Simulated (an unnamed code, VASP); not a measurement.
**Cr (Cr wire along [111], 2 atoms a period): VASP beside the unnamed code**

One calculation is typed for both programs; each brings its own data sets. How far apart do they land? Of the first pair: The structure shown is the start of the unnamed-code relaxation below; VASP solves that cell, so the two are compared at the walk's first step.

Calculated with the unnamed code; plane waves, with VASP 6.6.1 beside it; PBE.

In doubt: warnings of the run leave room for a lower electronic state (step 2), so energies may not be the lowest and differences between runs may mislead.

## (1) Set-up

The cell holds 2 atoms: 2 Cr. Its edges and angles: a = 8.815 Å, b = 7.964 Å, c = 2.468 Å, α = 90.0°, β = 90.0°, γ = 90.0°. Vacuum lies along a and b. The structure's axis is c.

## (2) the unnamed code: relaxation, PBE

The unnamed code runs on its default PAW (the set named soft_2) files.

The two programs are compared at the cell with which this relaxation starts, whose forces are those of its first step.

Input file input.yaml:

```yaml
crystal:
  lattice:
    - [8.815, 0.0, 0.0]
    - [0.0, 7.964, 0.0]
    - [0.0, 0.0, 2.4681724008]
  atoms:
    - { symbol: Cr, position: [0.385706183, 0.426921145, 0.0], spin: 4.0 }
    - { symbol: Cr, position: [0.614322669, 0.57301703, 0.666666667], spin: 4.0 }
magnetization:
  spin_polarized: true
kpoints:
  mp_grid: { grid: [1, 1, 33] }
scf:
  occupations: { method: fermi_dirac, width: 0.05 }
hamiltonian:
  xc: pbe
relax:
  cell: { fix: [a, b, alpha, beta, gamma] }
  max_steps: 60
```

Run with:

```console
> dft run input.yaml --threads 8 --pin off --max-ram 16384MiB --backend cpu --events-out ev --progress --plain --runs-dir out
```

Numbers of over 12 decimals in the logs are rounded to 6 here.

What it wrote:

```text
Engine: dft, aarch64-unknown-linux-gnu
Pseudopotentials: kind: paw
Pseudopotential: Cr, paw, valence charge 14, recommended cutoff 420 eV (normal), Cr.paw
Functional definition: PBE
  parameter kappa = 0.804
  parameter beta = 0.066725
  exchange = pbe_x(kappa = kappa, mu = beta*pi^2/3)
  correlation = pbe_c(beta = beta)
Crystal: 2 atoms, lattice volume = 173.272 Å³
Basis set: ecut = 420 eV, 3395 PW (Γ), exchange–correlation on 120×108×36 points (8 copies of the dense FFT grid, shifted against one another)
Bands: 22, of which v1, the nominal top of the filled ones, is band 14 counted from 1 (13 counted from 0)
Symmetry: 2 space group operations
Space group: P-1 (ITA 2), of the structure as read, at distance tolerance 5.6e-5 Å
Magnetic group: BNS 2.4 (UNI 4), of the structure as read, at distance tolerance 5.6e-5 Å
k-points: 17 of 33
Non-local potential: Cr, projectors of the file, l = 0: 3, l = 1: 2, l = 2: 3, l = 3: 1
PAW form: soft (Blöchl's): semilocal exchange-correlation on the pseudo side does not see the compensation charge
PAW one-centre angular grid: Cr, 590 points (default); XC on 64 Gauss nodes
Initial density: superposition of atomic densities (neutral atoms: chi_scale 0, normalization atom)
Starting moments: Σ|m| = 8 μB on 2 of 2 sites
Initial wavefunctions: pseudopotential atomic-orbital guess
Functional: x = pbe(κ = 0.804, μ = 0.219515), c = pbe(β = 0.066725)
SCF iter   1: F=—  HF=-6749.319415 eV  |F-HF|=—  |Δ(HF+E_count)|=         —  Δρ=1.96e-2 (↑1.96e-2 ↓1.66e-2)  dr2=2.55e0  dr2_m=1.86e-1  M=8.026 μB ∫|m|=8.026 μB  β_m=0.30  ethr=3.10e-3  ⟨swp⟩=6.5  Hψ=3453  notcnv=0
Mixer restart at iter 1: flushing history
preconditioner: auto → LDOS  [metal: Δε(μ)=0.008 eV  Ē_g=4.160 eV  σ=0.050 eV  W_gap=0.04  n_scr=20 (ndim 8)  ℏωp=9.8 eV  f_vac=0.597  D(μ)=5.45/eV (n_scr^D=32)]
spin=Collinear: LDOS preconditioning applied to the charge; magnetization (m = ρ↑ − ρ↓) channel mixes plain (no charge-response kernel on spin).
SCF iter   2: F=—  HF=-6748.822208 eV  |F-HF|=—  |Δ(HF+E_count)|=   4.97e-1  Δρ=1.15e-2 (↑9.83e-3 ↓1.15e-2)  dr2=5.29e-1  dr2_m=1.16e-1  M=8.287 μB ∫|m|=8.288 μB  β_m=0.41  ethr=3.10e-3  ⟨swp⟩=2.1  Hψ=1455  notcnv=0  defer=46
SCF iter   3: F=—  HF=-6748.790274 eV  |F-HF|=—  |Δ(HF+E_count)|=   3.19e-2  Δρ=5.69e-3 (↑5.69e-3 ↓5.20e-3)  dr2=5.26e-2  dr2_m=3.67e-2  M=8.399 μB ∫|m|=8.400 μB  β_m=0.60  ethr=1.89e-3  ⟨swp⟩=2.0  Hψ=1190  notcnv=0  defer=46
SCF iter   4: F=—  HF=-6748.847760 eV  |F-HF|=—  |Δ(HF+E_count)|=         —  Δρ=1.46e-3 (↑1.46e-3 ↓1.23e-3)  dr2=1.84e-3  dr2_m=2.32e-3  M=8.415 μB ∫|m|=8.416 μB  β_m=0.60  ethr=1.88e-4  ⟨swp⟩=2.2  Hψ=1297  notcnv=0  defer=46
Mixer restart at iter 4: flushing history
SCF iter   5: F=—  HF=-6748.852737 eV  |F-HF|=—  |Δ(HF+E_count)|=   4.98e-3  Δρ=9.22e-4 (↑9.22e-4 ↓7.29e-4)  dr2=4.61e-4  dr2_m=9.50e-4  M=8.413 μB ∫|m|=8.414 μB  β_m=0.80  ethr=6.55e-6  ⟨swp⟩=2.5  Hψ=1315  notcnv=0  defer=46
SCF iter   6: F=—  HF=-6748.855040 eV  |F-HF|=—  |Δ(HF+E_count)|=   2.30e-3  Δρ=2.39e-4 (↑2.39e-4 ↓1.41e-4)  dr2=1.68e-4  dr2_m=2.73e-5  M=8.418 μB ∫|m|=8.420 μB  β_m=0.69  ethr=1.65e-6  ⟨swp⟩=2.0  Hψ=1407  notcnv=0  defer=46
SCF iter   7: F=—  HF=-6748.855016 eV  |F-HF|=—  |Δ(HF+E_count)|=   2.40e-5  Δρ=1.03e-4 (↑1.03e-4 ↓4.02e-5)  dr2=1.89e-5  dr2_m=6.08e-6  M=8.416 μB ∫|m|=8.417 μB  β_m=0.78  ethr=6.01e-7  ⟨swp⟩=2.5  Hψ=1119  notcnv=0  defer=46
SCF iter   8: F=—  HF=-6748.855030 eV  |F-HF|=—  |Δ(HF+E_count)|=   1.45e-5  Δρ=3.90e-5 (↑3.90e-5 ↓2.51e-5)  dr2=2.40e-6  dr2_m=1.18e-6  M=8.417 μB ∫|m|=8.419 μB  β_m=0.73  ethr=6.77e-8  ⟨swp⟩=2.5  Hψ=1105  notcnv=0  defer=46
SCF iter   9: F=—  HF=-6748.855031 eV  |F-HF|=—  |Δ(HF+E_count)|=   2.96e-7  Δρ=1.39e-5 (↑7.38e-6 ↓1.39e-5)  dr2=3.17e-7  dr2_m=1.43e-7  M=8.417 μB ∫|m|=8.418 μB  β_m=0.74  ethr=8.56e-9  ⟨swp⟩=2.4  Hψ=1102  notcnv=0  defer=46
SCF iter  10: F=—  HF=-6748.855031 eV  |F-HF|=—  |Δ(HF+E_count)|=   5.77e-7  Δρ=1.10e-5 (↑1.10e-5 ↓5.12e-6)  dr2=1.86e-7  dr2_m=6.95e-8  M=8.417 μB ∫|m|=8.419 μB  β_m=0.79  ethr=1.13e-9  ⟨swp⟩=2.4  Hψ=1197  notcnv=0  defer=46
SCF iter  11: F=-6748.855031 eV  HF=-6748.855031 eV  |F-HF|=5.36e-9  |Δ(HF+E_count)|=   1.00e-7  Δρ=3.04e-6 (↑3.04e-6 ↓1.58e-6)  dr2=1.51e-8  dr2_m=5.84e-9  M=8.417 μB ∫|m|=8.419 μB  ethr=3.57e-10  ⟨swp⟩=2.1  Hψ=2316  notcnv=0
SCF 1 converged in 11 iterations: F = -6748.855031 eV  dr2 = 1.51e-8
  greatest PAW one-centre occupation: 1.000 electrons in one spin orbital (limit 2), on the Cr atom at site 1 (counted from 0), in its partial waves of l = 0
relax step   1: F+E_penalty+E_count = -6748.85503129 eV  Δ(F+E_penalty+E_count) = +0.000e0 eV  max|allowed force component| = 8.137e-1 eV/Å  Δτ_max = 0.0000 Å  P = +1.937 GPa  Ω = 173.272 Å³  fix = [a, b, alpha, beta, gamma]  reactions: a +1.564, b +0.469 GPa; alpha +0.511, beta +0.874, gamma -0.860 GPa/rad  (11 SCF iters, dr2 threshold 1.00e-7 eV, accepted)
[...]
relax step  10: F+E_penalty+E_count = -6749.39564886 eV  Δ(F+E_penalty+E_count) = -3.736e-5 eV  max|allowed force component| = 2.519e-3 eV/Å  Δτ_max = 0.0263 Å  P = -0.020 GPa  Ω = 199.370 Å³  energy of the carried Pulay correction = -1.363e-4 eV  fix = [a, b, alpha, beta, gamma]  reactions: a +0.037, b -0.080 GPa; alpha +0.001, beta +0.001, gamma +0.021 GPa/rad  (10 SCF iters, accepted)
[...]
relax step  11: F+E_penalty+E_count = -6749.39579025 eV  Δ(F+E_penalty+E_count) = -1.414e-4 eV  max|allowed force component| = 2.542e-3 eV/Å  Δτ_max = 0.0000 Å  P = -0.020 GPa  Ω = 199.370 Å³  fix = [a, b, alpha, beta, gamma]  reactions: a +0.036, b -0.081 GPa; alpha +0.001, beta +0.001, gamma +0.021 GPa/rad  stress off target by 1.45e-2 GPa on what of the cell is left free  SCF on the basis re-selected at this cell (its energy is not comparable with the rows above)  (13 SCF iters)
basis re-selected at this cell: Δ(F+E_penalty+E_count) = -1.414e-4 eV, ΔP = -0.000 GPa vs the last step (what re-selecting the basis moved, of the pressure what is left beyond the Pulay correction that the steps carried, after the strain that the cell walked since its last selection, with what the two solves' SCF thresholds leave and, on support functions, any second-order correction that the steps lacked; it is no m [...]
WARN: an SCF from antiferromagnetic starting moments (-4.07, 4.07 Bohr magnetons, atom by atom) was not made, by what the run has read of turns of its moments that order reads lower: the deck asks for what bars it, or types moments that do (magnetization.spin_polarized, in the input reference, names some of the keys), or the run goes by scf.lower_state_search: light, the default, which as a rule tries one only behind [...]
SCF converged after 13 iterations
Magnetization: 9.7952 μB (18.8976 up, 9.1024 down)
Absolute magnetization: 9.7955 μB (∫|ρ↑−ρ↓|)
Spin contamination: 0.0067 ħ² per cell (⟨S²⟩ above its minimum at these occupations)
Per-site moments (μB) at R_I (Å): [(4.095961, 1.171470), (4.095961, 1.171470)]
Free energy (F): -6749.395790 eV
Harris-Foulkes:  -6749.395790 eV  (|F-HF|=3.00e-11)
Internal energy: -6749.377863 eV  (E = F + TS)
E sigma→0 (E₀):  -6749.386826 eV
Entropy (-TS):   -0.017928 eV (-8.964 meV/atom)
Fermi energy:    -0.777042 eV
--- Per-component energies (eV) ---
  E_band       = -817.396733
  E_kinetic    = 681.068869
  E_local      = -7771.952411  (includes V_loc(G=0)·N_el)
  E_nonlocal   = 177.365308
  E_hartree    = 3471.035513
  E_xc         = -270.411947
  E_vxc        = -344.094404  (∫ρ·V_xc dr)
  E_paw        = -2405.203439  (= ΣΔE_a)
  E_vpaw       = -501.855754  (= ΣTr[D̂ρ^β])
  E_aug_tail   = 0.000734  (compensation charges beyond the density's cutoff)
  E_ewald      = -631.280491
  E_smearing   = -0.017928  (= −TS)
  E_closure    = -0.000000  (closes the sum)
  Σ components = -6749.395790   (vs F -6749.395790, Δ=0.00e0)
--- Forces (eV/Å), atoms counted from 1 ---
  atom   1  Cr     0.00254189     0.00124253     0.00058302
  atom   2  Cr    -0.00254189    -0.00124253    -0.00058302
  max |Σ_I F_I| component: 0.00e0 eV/Å
--- Stress (GPa, compression-positive) ---
        0.035505      -0.020983      -0.000975
       -0.020983      -0.081431      -0.000648
       -0.000975      -0.000648      -0.014547
  P = ⅓ Tr σ = -0.0202 GPa (-0.202 kbar)
--- Relaxed structure (9 steps of the walk, 9 accepted, 2 SCFs on fresh bases) ---
  F+E_penalty+E_count = -6749.39579025 eV   max|allowed force component| = 2.542e-3 eV/Å   (the final SCF, on the basis selected at the relaxed cell)
  cell:  # Å, volume = 199.3704 Å³
    - [8.815, 0, 0]
    - [0, 7.964, 0]
    - [0, 0, 2.839927]
  atoms:
    - { symbol: Cr, position: [0.381247, 0.413124, 0.083240] }
    - { symbol: Cr, position: [0.618782, 0.586814, 0.583427] }
```

Wall time 17 s (8 threads of Arm Neoverse V1, shared host); peak memory 0.62 GiB.

## (3) VASP: single point, PBE, start cell, pair 1

The same cell, functional, mesh and smearing now go to VASP, with its own data sets.

Lines of VASP's logs that name or quote its potential files are left out.

Input file INCAR:

```
SYSTEM = Cr
PREC = Accurate
ENCUT = 400
EDIFF = 1E-06
NELM = 200
ISMEAR = -1
SIGMA = 0.05
LREAL = .FALSE.
ALGO = Normal
GGA = PE
NBANDS = 24
ISPIN = 2
MAGMOM = 4.1 4.1
LASPH = .TRUE.
LMAXMIX = 4
LORBIT = 11
LWAVE = .FALSE.
LCHARG = .FALSE.
ISIF = 2
GGA_COMPAT = .FALSE.
```

Input file POSCAR:

```
Cr
1.0
    8.8150000000      0.0000000000      0.0000000000
    0.0000000000      7.9640000000      0.0000000000
    0.0000000000      0.0000000000      2.4681720000
Cr
2
Direct
    0.3857061826      0.4269211452      0.0000000000
    0.6143226319      0.5730170768      0.6666666667
```

Input file KPOINTS:

```
Automatic mesh
0
Gamma
1 1 33
0 0 0
```

Potentials, in the order of the species: Cr_pv (PBE family, release 64).

Run with:

```console
> mpirun -np 1 vasp_std
```

What it wrote:

```text
[banner, memory and clock lines left out]
running    1 mpi-ranks, on    1 nodes
 distrk:  each k-point on    1 cores,    1 groups
 distr:  one band on    1 cores,    1 groups

 POSCAR found type information on POSCAR Cr
 POSCAR found :  1 types and       2 ions
 LDA part: xc-table for (Slater+PW92), standard interpolation
 POSCAR, INCAR and KPOINTS ok, starting setup
 FFT: planning ... GRIDC
 FFT: planning ... GRID_SOFT
 FFT: planning ... GRID
 WAVECAR not read
 entering main loop
       N       E                     dE             d eps       ncg     rms          rms(c)
DAV:   1     0.126722317973E+03    0.12672E+03   -0.12340E+04  2120   0.658E+02
DAV:   2    -0.892885812189E+01   -0.13565E+03   -0.12939E+03  1760   0.216E+02
DAV:   3    -0.122634531294E+02   -0.33346E+01   -0.32848E+01  1904   0.411E+01
DAV:   4    -0.123233033382E+02   -0.59850E-01   -0.59821E-01  2424   0.456E+00
DAV:   5    -0.123239105020E+02   -0.60716E-03   -0.60697E-03  2128   0.301E-01    0.899E+00
DAV:   6    -0.122004334793E+02    0.12348E+00   -0.24908E+00  1648   0.119E+01    0.389E+00
DAV:   7    -0.124474033476E+02   -0.24697E+00   -0.38589E-01  1784   0.452E+00    0.171E+00
DAV:   8    -0.124600992079E+02   -0.12696E-01   -0.69310E-02  1912   0.163E+00    0.104E+00
DAV:   9    -0.124645261831E+02   -0.44270E-02   -0.83146E-03  1680   0.772E-01    0.495E-01
DAV:  10    -0.124658545319E+02   -0.13283E-02   -0.49953E-03  1656   0.482E-01    0.168E-01
DAV:  11    -0.124668373103E+02   -0.98278E-03   -0.11864E-03  1744   0.228E-01    0.925E-02
DAV:  12    -0.124678428844E+02   -0.10056E-02   -0.66334E-04  1696   0.171E-01    0.575E-02
DAV:  13    -0.124681272181E+02   -0.28433E-03   -0.37480E-04  1864   0.112E-01    0.314E-02
DAV:  14    -0.124684795837E+02   -0.35237E-03   -0.21756E-04  1648   0.635E-02    0.191E-02
DAV:  15    -0.124691558765E+02   -0.67629E-03   -0.21729E-04  1736   0.585E-02    0.127E-02
DAV:  16    -0.124692879880E+02   -0.13211E-03   -0.27803E-05  1800   0.218E-02    0.623E-03
DAV:  17    -0.124693234354E+02   -0.35447E-04   -0.16484E-05  1704   0.161E-02    0.349E-03
DAV:  18    -0.124693284012E+02   -0.49658E-05   -0.12980E-06  1760   0.549E-03    0.193E-03
DAV:  19    -0.124693285220E+02   -0.12083E-06   -0.20849E-06  1608   0.632E-03
   1 F= -.12469329E+02 E0= -.12457698E+02  d E =-.232602E-01  mag=     8.4299
```

(Part 1 of 2 ends here.)

[Lines on the potential files, build, host, timing and source positions are cut from VASP's logs without a mark.]

[Logs are printed without paths, hosts, clocks, repeated set-up lines and the standing remarks that a program may print on its own settings, such as how far it seeks lower states.]

[Hosts, paths, dates, database ids (printed as entryN), source tags and the programs' standing remarks are cut or masked in the printed files.]

[VASP runs that did not converge can be left out without a line of their own.]
